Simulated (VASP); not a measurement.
## C4SH4: single point with LDA

The system is C4SH4, in a box.

```
C S H
1.0
    14.65684    0.00000    0.00000
     0.00000   15.15684    0.00000
     0.00000    0.00000   15.65684
C S H
4 1 4
Direct
  0.50579 0.50690 0.56312
  0.45868 0.45103 0.50495
  0.47334 0.47435 0.42112
  0.55526 0.57149 0.52242
  0.54425 0.56401 0.41361
  0.50334 0.49977 0.63236
  0.41570 0.39585 0.52410
  0.44636 0.44377 0.36368
  0.59733 0.62279 0.55066
```

```json
{
  "Program": "VASP 6.6.1",
  "Task": "single point",
  "Functional": "LDA",
  "Potentials or basis": "VASP PAW LDA potentials, release 64 (C, S, H)",
  "Cutoff": "400 eV",
  "k mesh": "1 × 1 × 1",
  "Occupations": "gaussian, width 0.01 eV",
  "Spin": "no spin polarisation",
  "Further INCAR settings": "ALGO = Normal; EDIFF = 1e-06; NBANDS = 23; ISYM = 0"
}
```

| Item | Value |
| --- | --- |
| Largest force | 0.714 eV/Å |
| Gap between the frontier levels | 4.49 eV |

Forces in eV/Å, atoms in the order of the input:
```
C    0.011  0.050 -0.631
C    0.395  0.527 -0.222
C    0.262  0.309  0.570
C   -0.367 -0.460 -0.308
S   -0.261 -0.372  0.551
H   -0.001 -0.006  0.086
H   -0.068 -0.089  0.024
H   -0.045 -0.053 -0.105
H    0.074  0.094  0.034
```

Levels at points of the mesh, in eV from the valence-band top:
| k point | band 11 | band 12 | band 13 | band 14 | band 15 | band 16 |
| --- | --- | --- | --- | --- | --- | --- |
| (0.00, 0.00, 0.00) | -2.45 | -0.35 | 0.00 | 4.49 | 5.51 | 5.57 |

Run time: 50 s on 4 MPI ranks on Intel(R) Xeon(R) Platinum 8559C (Emerald Rapids), with other jobs on the host, peak memory 0.48 GiB a rank.
